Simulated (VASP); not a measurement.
# SbPbSe2Br (Cmcm) in VASP: single point with PBEsol

Aim: the single point of SbPbSe2Br with PBEsol.

Everything below comes from runs of VASP 6.6.1. Logs are shortened: lines on timing, memory, paths and dates and some standing lists are left out, and cuts for length are marked.

## Step 1: The cell of the first run

The structure is orthorhombic, space group Cmcm (No. 63). The conventional cell has a = 6.843 Å, b = 12.885 Å, c = 6.645 Å, α = 90.00°, β = 90.00°, γ = 90.00°. Sb (site symmetry m2m) has 4 Se at 2.69 Å and 1 Pb at 3.41 Å within 3.6 Å. Within 3.9 Å of Pb (site symmetry m2m) lie 4 Se at 3.00 Å and 1 Sb at 3.41 Å and 4 Br at 3.56 to 3.71 Å. Within 4.8 Å of Br (site symmetry m2m) lie 4 Pb at 3.56 to 3.71 Å and 8 Se at 3.93 to 4.09 Å and 5 Sb at 3.94 to 4.46 Å and 4 Br at 4.77 Å. Se (site symmetry 2) has 2 Sb at 2.69 Å and 2 Pb at 3.00 Å and 4 Se at 3.31 to 3.54 Å within 3.6 Å.

## Step 2: Single point, PBEsol

File INCAR:

```
SYSTEM = SbPbSe2Br
PREC = Accurate
ENCUT = 520
EDIFF = 1E-7
ISMEAR = 0
SIGMA = 0.03
LREAL = .FALSE.
LASPH = .TRUE.
NELM = 60
ALGO = Normal
ISIF = 2
LWAVE = .FALSE.
LCHARG = .FALSE.
GGA = PS
NBANDS = 49
```

File KPOINTS:

```
Automatic mesh
0
G
  4 4 4
  0 0 0
```

File POSCAR:

```
SbPbSe2Br
1.0
    3.4216453472     -6.4424101309      0.0000000000
    3.4216453472      6.4424101309      0.0000000000
    0.0000000000      0.0000000000      6.6451230361
Sb Pb Br Se
2 2 2 4
Direct
    0.9093203924      0.0906796076      0.2500000000
    0.0906796076      0.9093203924      0.7500000000
    0.6448106084      0.3551893916      0.2500000000
    0.3551893916      0.6448106084      0.7500000000
    0.2554515885      0.7445484115      0.2500000000
    0.7445484115      0.2554515885      0.7500000000
    0.2585009982      0.2585009982      0.0000000000
    0.7414990018      0.7414990018      0.0000000000
    0.7414990018      0.7414990018      0.5000000000
    0.2585009982      0.2585009982      0.5000000000
```

Potentials or basis: VASP PAW PBE potentials, release 64 (Sb, Pb_d, Br, Se).

Launch:

```bash
cat potpaw_PBE.64/Sb/POTCAR potpaw_PBE.64/Pb_d/POTCAR potpaw_PBE.64/Br/POTCAR potpaw_PBE.64/Se/POTCAR > POTCAR
mpirun -np 1 vasp_std > vasp.out
```

OUTCAR:

```text
SYSTEM = SbPbSe2Br
   PREC = Accurate
   ENCUT = 520
   EDIFF = 1E-7
   ISMEAR = 0
   LREAL = .FALSE.
   LASPH = .TRUE.
   NELM = 60
   ISIF = 2
   GGA = PS

 ion  position               nearest neighbor table
   1  0.909  0.091  0.250-   7 2.69   8 2.69   9 2.69  10 2.69   3 3.41
   2  0.091  0.909  0.750-   7 2.69   8 2.69   9 2.69  10 2.69   4 3.41
   3  0.645  0.355  0.250-   7 3.00   8 3.00   9 3.00  10 3.00   1 3.41
   4  0.355  0.645  0.750-   7 3.00   8 3.00   9 3.00  10 3.00   2 3.41
   5  0.255  0.745  0.250-
   6  0.745  0.255  0.750-
   7  0.259  0.259  0.000-   1 2.69   2 2.69   3 3.00   4 3.00
   8  0.741  0.741  0.000-   1 2.69   2 2.69   3 3.00   4 3.00
   9  0.741  0.741  0.500-   1 2.69   2 2.69   3 3.00   4 3.00
  10  0.259  0.259  0.500-   1 2.69   2 2.69   3 3.00   4 3.00

  LATTYP: Found a base centered orthorhombic cell.
 ALAT       =     6.8432906944
 B/A-ratio  =     1.8828398262
 C/A-ratio  =     0.9710420517

  Lattice vectors:

 A1 = (   3.4216453472,  -6.4424101309,   0.0000000000)
 A2 = (   3.4216453472,   6.4424101309,   0.0000000000)
 A3 = (   0.0000000000,   0.0000000000,   6.6451230361)

Analysis of symmetry for initial positions (statically):
=====================================================================
 Subroutine PRICEL returns:
 Original cell was already a primitive cell.

 Routine SETGRP: Setting up the symmetry group for a
 base centered orthorhombic supercell.

 Subroutine GETGRP returns: Found  8 space group operations
 (whereof  4 operations were pure point group operations)
 out of a pool of  8 trial point group operations.

The static configuration has the point symmetry C_2h.
 The point group associated with its full space group is D_2h.

Analysis of symmetry for dynamics (positions and initial velocities):
=====================================================================
 Subroutine PRICEL returns:
 Original cell was already a primitive cell.

 Routine SETGRP: Setting up the symmetry group for a
 base centered orthorhombic supercell.

 Subroutine GETGRP returns: Found  8 space group operations
 (whereof  4 operations were pure point group operations)
 out of a pool of  8 trial point group operations.

The dynamic configuration has the point symmetry C_2h.
 The point group associated with its full space group is D_2h.

 Subroutine INISYM returns: Found  8 space group operations
 (whereof  4 operations are pure point group operations),
 and found     1 'primitive' translations

----------------------------------------------------------------------------------------

                                     Primitive cell

  volume of cell :     292.9654

  direct lattice vectors                    reciprocal lattice vectors
     3.421645347 -6.442410131  0.000000000     0.146128529 -0.077610706  0.000000000
     3.421645347  6.442410131  0.000000000     0.146128529  0.077610706  0.000000000
     0.000000000  0.000000000  6.645123036     0.000000000  0.000000000  0.150486303

  length of vectors
     7.294676496  7.294676496  6.645123036     0.165459870  0.165459870  0.150486303

  position of ions in fractional coordinates (direct lattice)
     0.909320392  0.090679608  0.250000000
     0.090679608  0.909320392  0.750000000
     0.644810608  0.355189392  0.250000000
     0.355189392  0.644810608  0.750000000
     0.255451589  0.744548411  0.250000000
     0.744548411  0.255451589  0.750000000
     0.258500998  0.258500998  0.000000000
     0.741499002  0.741499002  0.000000000
     0.741499002  0.741499002  0.500000000
     0.258500998  0.258500998  0.500000000

  ion indices of the primitive-cell ions
   primitive index   ion index
                 1           1
                 2           2
                 3           3
                 4           4
                 5           5
                 6           6
                 7           7
                 8           8
                 9           9
                10          10

----------------------------------------------------------------------------------------

 KPOINTS: Automatic mesh

Automatic generation of k-mesh.
 Grid dimensions read from file:
 generate k-points for:    4    4    4

 Generating k-lattice:

  Cartesian coordinates                     Fractional coordinates (reciprocal lattice)
     0.036532132 -0.019402677  0.000000000     0.250000000  0.000000000  0.000000000
     0.036532132  0.019402677  0.000000000     0.000000000  0.250000000  0.000000000
     0.000000000  0.000000000  0.037621576     0.000000000  0.000000000  0.250000000

  Length of vectors
     0.041364968  0.041364968  0.037621576

  Shift w.r.t. Gamma in fractional coordinates (k-lattice)
     0.000000000  0.000000000  0.000000000

 Subroutine IBZKPT returns following result:
 ===========================================

 Found     21 irreducible k-points:

 Following reciprocal coordinates:
            Coordinates               Weight
  0.000000  0.000000  0.000000      1.000000
  0.250000  0.000000  0.000000      4.000000
  0.500000  0.000000  0.000000      2.000000
  0.250000  0.250000  0.000000      2.000000
  0.500000  0.250000  0.000000      4.000000
 -0.250000  0.250000  0.000000      2.000000
[... 13 lines left out ...]
 -0.250000  0.250000  0.500000      2.000000
  0.500000  0.500000  0.500000      1.000000
   k-points           NKPTS =     21   k-points in BZ     NKDIM =     21   number of bands    NBANDS=     49
   number of dos      NEDOS =    301   number of ions     NIONS =     10
   total plane-waves  NPLWV = 145800
   dimension x,y,z NGX =    54 NGY =   54 NGZ =   50
   dimension x,y,z NGXF=   108 NGYF=  108 NGZF=  100
   ions per type =               2   2   2   4
   NGX,Y,Z   is equivalent  to a cutoff of  12.31, 12.31, 12.51 a.u.
   NGXF,Y,Z  is equivalent  to a cutoff of  24.61, 24.61, 25.02 a.u.
 SYSTEM =  SbPbSe2Br
   PREC   = accura    normal or accurate (medium, high low for compatibility)
   ISTART =      0    job   : 0-new  1-cont  2-samecut
   ICHARG =      2    charge: 1-file 2-atom 10-const
   ISPIN  =      1    spin polarized calculation?
   LNONCOLLINEAR =      F non collinear calculations
   LSORBIT =      F    spin-orbit coupling
   LASPH  =      T    aspherical Exc in radial PAW
   ENCUT  =  520.0 eV  38.22 Ry    6.18 a.u.  13.56 13.56 12.36*2*pi/ulx,y,z
   NELM   =     60;   NELMIN=  2; NELMDL= -5     # of ELM steps
   EDIFF  = 0.1E-06   stopping-criterion for ELM
   LREAL  =      F    real-space projection
   EDIFFG = 0.1E-05   stopping-criterion for IOM
   NSW    =      0    number of steps for IOM
   IBRION =     -1    ionic relax: 0-MD 1-quasi-New 2-CG
   NFREE  =      0    steps in history (QN), initial steepest desc. (CG)
   ISIF   =      2    stress and relaxation
   ISYM   =      2    0-nonsym 1-usesym 2-fastsym
   POTIM  = 0.5000    time-step for ionic-motion
   TEBEG  =    0.0;   TEEND  =   0.0 temperature during run
   PSTRESS=    0.0 pullay stress
   NELECT =      76.0000    total number of electrons
   NUPDOWN=      -1.0000    fix difference up-down
   EMIN   =  10.00;   EMAX   =-10.00  energy-range for DOS
   EFERMI =   0.00;   METHOD = LEGACY
   ISMEAR =     0;   SIGMA  =   0.03  broadening in eV -4-tet -1-fermi 0-gaus
   EFERMI_NEDOS =   21; number of points for ismear=-14 and -15
   IALGO  =     38    algorithm
   IMIX   =      4    mixing-type and parameters
     AMIX     =   0.40;   BMIX     =  1.00
     AMIX_MAG =   1.60;   BMIX_MAG =  1.00
  volume/ion in A,a.u.               =      29.30       197.70
  Fermi-wavevector in a.u.,A,eV,Ry     =   1.044096  1.973056 14.832216  1.090137
  Thomas-Fermi vector in A             =   2.178834
   LORBIT       =      0    0 simple, 1 ext, 2 COOP (PROOUT), +10 PAW based schemes
   GGA     = PS    functional components
   LHFCALC =     F    Hartree Fock is set to
   AEXX    =    0.0000 exact exchange contribution
   IVDW    =     0    specifies the selected vdW correction
   LEPSILON=     F    determine dielectric tensor
   LRPA    =     F    only Hartree local field effects (RPA)
 non-spin polarized calculation
 Gauss-broadening in eV      SIGMA  =   0.03
  energy-cutoff  :      520.00
  volume of cell :      292.97
 maximum number of plane-waves:      7916
   NGX = 27   NGY = 27   NGZ = 25

 number of electron      75.9999997 magnetization

 Free energy of the ion-electron system (eV)
  ---------------------------------------------------
  ext. energy  EPLUGINS =         0.00000000
  ---------------------------------------------------
  free energy    TOTEN  =       -39.70527901 eV

  energy without entropy =      -39.70343467  energy(sigma->0) =      -39.70435684

 E-fermi :   3.9725     XC(G=0):  -9.2813

 val. band max:        3.9461593895   @ k =   0.0000   0.0000   0.0000
 cond. band min:       3.9836470758   @ k =   0.5000   0.2500   0.0000
 fundamental gap:      0.0374876863
 Fermi energy:         3.9724531209

 k-point     1 :       0.0000    0.0000    0.0000
  band No.  band energies     occupation
      1     -12.9531      2.00000
      2     -12.9519      2.00000
      3     -12.9342      2.00000
      4     -12.9276      2.00000
      5     -12.9207      2.00000
      6     -12.9172      2.00000
[... 41 lines left out ...]
     48       8.3117      0.00000
     49       8.6242      0.00000

 k-point     2 :       0.2500    0.0000    0.0000
  band No.  band energies     occupation
      1     -12.9542      2.00000
      2     -12.9527      2.00000
      3     -12.9351      2.00000
      4     -12.9277      2.00000
      5     -12.9203      2.00000
      6     -12.9173      2.00000
[... 41 lines left out ...]
     48       7.9868      0.00000
     49       8.3326      0.00000

 k-point     3 :       0.5000    0.0000    0.0000
  band No.  band energies     occupation
      1     -12.9564      2.00000
      2     -12.9522      2.00000
      3     -12.9361      2.00000
      4     -12.9277      2.00000
      5     -12.9199      2.00000
      6     -12.9175      2.00000
[... 41 lines left out ...]
     48       7.7810      0.00000
     49       7.8216      0.00000

 k-point     4 :       0.2500    0.2500    0.0000
  band No.  band energies     occupation
      1     -12.9564      2.00000
      2     -12.9523      2.00000
      3     -12.9360      2.00000
      4     -12.9278      2.00000
      5     -12.9202      2.00000
      6     -12.9173      2.00000
[... 821 lines left out ...]
     48       7.5080      0.00000
     49       8.1850      0.00000

 k-point    20 :      -0.2500    0.2500    0.5000
  band No.  band energies     occupation
      1     -12.9449      2.00000
      2     -12.9449      2.00000
      3     -12.9392      2.00000
      4     -12.9392      2.00000
      5     -12.9220      2.00000
      6     -12.9220      2.00000
[... 41 lines left out ...]
     48       7.5721      0.00000
     49       7.9945      0.00000

 k-point    21 :       0.5000    0.5000    0.5000
  band No.  band energies     occupation
      1     -12.9438      2.00000
      2     -12.9438      2.00000
      3     -12.9389      2.00000
      4     -12.9389      2.00000
      5     -12.9228      2.00000
      6     -12.9228      2.00000
[... 41 lines left out ...]
     48       7.6647      0.00000
     49       7.9405      0.00000

------------------------ aborting loop because EDIFF is reached ----------------------------------------

  FORCE on cell =-STRESS in cart. coord.  units (eV):
  Direction    XX          YY          ZZ          XY          YZ          ZX
  --------------------------------------------------------------------------------------
  -------------------------------------------------------------------------------------
  Total        0.2054642     -0.0042074      0.1036622      0.0000000      0.0000000      0.0000000
  in kB        1.1236482     -0.0230097      0.5669108      0.0000000      0.0000000      0.0000000
  external PRESSURE =       0.5558498 kB  Pullay stress =       0.0000000 kB

 VOLUME and BASIS-vectors are now :
 -----------------------------------------------------------------------------
  energy-cutoff  :      520.00
  volume of cell :      292.97
      direct lattice vectors                 reciprocal lattice vectors
     3.421645347 -6.442410131  0.000000000     0.146128529 -0.077610706  0.000000000
     3.421645347  6.442410131  0.000000000     0.146128529  0.077610706  0.000000000
     0.000000000  0.000000000  6.645123036     0.000000000  0.000000000  0.150486303

 POSITION                                       TOTAL-FORCE (eV/Angst)
 -----------------------------------------------------------------------------------
      3.42165     -5.27402      1.66128        -0.000000      0.055233      0.000000
      3.42165      5.27402      4.98384        -0.000000     -0.055233      0.000000
      3.42165     -1.86586      1.66128        -0.000000     -0.022403     -0.000000
      3.42165      1.86586      4.98384        -0.000000      0.022403      0.000000
      3.42165      3.15096      1.66128        -0.000000      0.000499      0.000000
      3.42165     -3.15096      4.98384        -0.000000     -0.000499      0.000000
      1.76900      0.00000      0.00000         0.022821      0.000000     -0.000000
      5.07429      0.00000      0.00000        -0.022821      0.000000      0.000000
      5.07429      0.00000      3.32256        -0.022821      0.000000      0.000000
      1.76900      0.00000      3.32256         0.022821      0.000000      0.000000
 -----------------------------------------------------------------------------------
    total drift:                               -0.000000     -0.000000     -0.000000

  FREE ENERGIE OF THE ION-ELECTRON SYSTEM (eV)
  ---------------------------------------------------
  free  energy   TOTEN  =       -39.7052790126 eV

  energy  without entropy=      -39.7034346663  energy(sigma->0) =      -39.70435684
```

Wall time 15 min (1 thread of AMD EPYC, shared host); peak memory 0.53 GiB.

Results:

* Free energy: -39.7053 eV
* Pressure: 0.1 GPa
* Largest force: 0.055 eV/Å
* Band gap on the k mesh: zero (bands 38 and 39 overlap by 0.22 eV)

Forces in eV/Å, atoms in the order of the input:
```
Sb   0.000  0.055  0.000
Sb   0.000 -0.055  0.000
Pb   0.000 -0.022  0.000
Pb   0.000  0.022  0.000
Br   0.000  0.000  0.000
Br   0.000  0.000  0.000
Se   0.023  0.000  0.000
Se  -0.023  0.000  0.000
Se  -0.023  0.000  0.000
Se   0.023  0.000  0.000
```

Caveat: the PAW data sets were made with another functional, which shifts forces and pressure a little; spin-orbit coupling is left out, which moves the levels of the heavy elements.
